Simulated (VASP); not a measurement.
**MnSe (anti NiAs type): single point with PBEsol**

MnSe (anti NiAs type):

```
Se Mn
1.0
     2.78115    0.00000    0.00000
    -1.39058    2.40855    0.00000
     0.00000    0.00000    6.91361
Se Mn
2 2
Direct
  0.00000 0.00000 0.00000
  0.00000 0.00000 0.50000
  0.33333 0.66667 0.25000
  0.66667 0.33333 0.75000
```

* Program: VASP 6.6.1
* Task: single point
* Functional: PBEsol
* Potentials or basis: VASP PAW PBE potentials, release 64 (Se, Mn_pv)
* Cutoff: 520 eV
* k mesh: 11 × 11 × 7
* Occupations: fermi-dirac, width 0.1 eV
* Spin: collinear spin, ferromagnetic start
* Starting moments: [0.0, 0.0, 3.0, 3.0] μB

```
Pressure                                              : 30.9 GPa
Band gap on the k mesh                                : zero (filled and empty bands overlap)
Net moment                                            : 0.00 μB per cell
Valence electrons inside the program's atomic spheres : Se 4.05; Mn 12.12
```

Stress tensor (GPa, compression positive):
```
30.84  0.00  0.00
 0.00 30.84  0.00
 0.00  0.00 30.93
```

Levels at points of the mesh, in eV from the Fermi level:
Spin up:
```tsv
k point	band 17	band 18	band 19	band 20	band 21	band 22
(0.00, 0.00, 0.00)	-1.03	-1.03	-0.63	-0.63	4.01	4.01
```
Spin down:
```
           k point  band 15  band 16  band 17  band 18  band 19  band 20  band 21  band 22  band 23  band 24
(0.00, 0.00, 0.00)    -1.29    -1.29    -1.02    -1.02    -0.63    -0.63     4.01     4.01     4.02     4.02
```

Run time: 83 s on 1 thread of Intel(R) Xeon(R) 6975P-C (Granite Rapids) (shared host), peak memory 0.28 GiB.

Caveat: the cell stands under pressure; the moments typed at the start vanished in this run; the PAW data sets were made with another functional, which shifts forces and pressure a little; semilocal functionals often make such compounds metallic where correlation or magnetic order opens a gap, which also shifts bond lengths. With open d or f shells a metallic result of PBEsol can be an artefact of self-interaction; +U or a hybrid may open a gap.
